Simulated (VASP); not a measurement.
Method: LDA (Ceperley-Alder, Perdew-Zunger), VASP's LDA PAW potentials (set 64) (plane waves; VASP 6.6.1).

VASP ran on this input.

KPOINTS:
```
Regular mesh
0
gamma
  7 7 5
0 0 0
```

POSCAR:
```
SiC
1
    3.1251902168     0.0000000000     0.0000000000
    0.0000000000     3.0639119773     0.0000000000
    0.0000000000     0.0000000000     4.2949558928
Si C
2 2
Direct
  0.0000000000   0.0000000000   0.0000000000
  0.5000000000   0.5000000000   0.5000000000
  0.5000000000   0.0000000000   0.2500000000
  0.0000000000   0.5000000000   0.7500000000
```

INCAR:
```
SYSTEM = SiC
PREC = Accurate; ENCUT = 620; LREAL = .False.
LASPH = .True.
EDIFF = 1E-6; NELM = 100; ALGO = Normal
ISMEAR = 0; SIGMA = 0.05
IBRION = 2; NSW = 30; ISIF = 3
EDIFFG = -0.01
LWAVE = .False.; LCHARG = .False.
LATTICE_CONSTRAINTS = .FALSE. .FALSE. .TRUE.
```

POTCAR, in this order: Si C (LDA.64 set). Program: vasp_std.

Output

OSZICAR:
```
       N       E                     dE             d eps       ncg     rms          rms(c)
DAV:   1     0.384385189576E+02    0.38439E+02   -0.82823E+03  1160   0.135E+03
DAV:   2    -0.338905835054E+02   -0.72329E+02   -0.65954E+02  1656   0.203E+02
DAV:   3    -0.373319371714E+02   -0.34414E+01   -0.34230E+01  1484   0.438E+01
DAV:   4    -0.373735746664E+02   -0.41637E-01   -0.41606E-01  1432   0.572E+00
DAV:   5    -0.373743299997E+02   -0.75533E-03   -0.75523E-03  1460   0.720E-01    0.129E+01
DAV:   6    -0.334289574144E+02    0.39454E+01   -0.11747E+01  1424   0.219E+01    0.592E+00
DAV:   7    -0.333065098936E+02    0.12245E+00   -0.10676E+00  1508   0.694E+00    0.243E+00
DAV:   8    -0.332680433235E+02    0.38467E-01   -0.67423E-02  1352   0.184E+00    0.647E-01
DAV:   9    -0.332638273907E+02    0.42159E-02   -0.87721E-03  1456   0.688E-01    0.128E-01
DAV:  10    -0.332638694718E+02   -0.42081E-04   -0.51364E-04  1384   0.181E-01    0.668E-02
DAV:  11    -0.332638710778E+02   -0.16060E-05   -0.18985E-05  1480   0.412E-02    0.197E-02
DAV:  12    -0.332638695926E+02    0.14852E-05   -0.30096E-06  1344   0.116E-02    0.635E-03
DAV:  13    -0.332638695055E+02    0.87162E-07   -0.78644E-07   916   0.587E-03
   1 F= -.33263870E+02 E0= -.33263870E+02  d E =-.332639E+02
       N       E                     dE             d eps       ncg     rms          rms(c)
DAV:   1    -0.332643345918E+02   -0.46500E-03   -0.32850E-01  1180   0.509E+00    0.161E-01
DAV:   2    -0.332644854272E+02   -0.15084E-03   -0.55549E-03  1484   0.623E-01    0.793E-02
DAV:   3    -0.332642665170E+02    0.21891E-03   -0.40614E-04  1336   0.200E-01    0.143E-02
DAV:   4    -0.332642767289E+02   -0.10212E-04   -0.12621E-04  1456   0.762E-02    0.130E-02
DAV:   5    -0.332642758037E+02    0.92525E-06   -0.22837E-06  1204   0.147E-02
   2 F= -.33264276E+02 E0= -.33264276E+02  d E =-.406298E-03
       N       E                     dE             d eps       ncg     rms          rms(c)
DAV:   1    -0.332652171924E+02   -0.94046E-03   -0.67791E-02  1196   0.231E+00    0.736E-02
DAV:   2    -0.332652461447E+02   -0.28952E-04   -0.11345E-03  1484   0.282E-01    0.359E-02
DAV:   3    -0.332652008827E+02    0.45262E-04   -0.83825E-05  1344   0.908E-02    0.646E-03
DAV:   4    -0.332652030146E+02   -0.21320E-05   -0.26174E-05  1432   0.347E-02    0.595E-03
DAV:   5    -0.332652028187E+02    0.19586E-06   -0.43902E-07   748   0.672E-03
   3 F= -.33265203E+02 E0= -.33265203E+02  d E =-.133331E-02
```

### OUTCAR
```
------------------------ aborting loop because EDIFF is reached ----------------------------------------
  FORCE on cell =-STRESS in cart. coord.  units (eV):
  Direction    XX          YY          ZZ          XY          YZ          ZX
  --------------------------------------------------------------------------------------
  Total       -2.3683428      0.0995874      0.0060504      0.0000000      0.0000000      0.0000000
  in kB      -92.2311312      3.8782658      0.2356231      0.0000000      0.0000000      0.0000000
  external PRESSURE =     -29.3724141 kB  Pullay stress =       0.0000000 kB
  volume of cell :       41.14
      direct lattice vectors                 reciprocal lattice vectors
     3.125190217  0.000000000  0.000000000     0.319980523  0.000000000  0.000000000
     0.000000000  3.063911977  0.000000000     0.000000000  0.326380133  0.000000000
     0.000000000  0.000000000  4.296599531     0.000000000  0.000000000  0.232742194
  FREE ENERGIE OF THE ION-ELECTRON SYSTEM (eV)
  ---------------------------------------------------
  free  energy   TOTEN  =       -33.2652028187 eV

  energy  without entropy=      -33.2652028187  energy(sigma->0) =      -33.26520282

 reached required accuracy - stopping structural energy minimisation
```
(Selected blocks of OUTCAR.)

**CONTCAR**
```
SiC
   1.00000000000000
     3.1251902168000001    0.0000000000000000    0.0000000000000000
     0.0000000000000000    3.0639119773000001    0.0000000000000000
     0.0000000000000000    0.0000000000000000    4.2965995313761507
  Si              C
     2     2
Direct
     0.0000000000000000    0.0000000000000000    0.0009722443670877
     0.5000000000000000    0.5000000000000000    0.5009722443670876
     0.5000000000000000    0.0000000000000000    0.2490277556329123
     0.0000000000000000    0.5000000000000000    0.7490277556329124
```

The compound is SiC in the zinc blende structure. This cell is a film held at an in-plane strain of +2 % and +0 %. Symmetry was kept, so distortions that lower it aren't found.
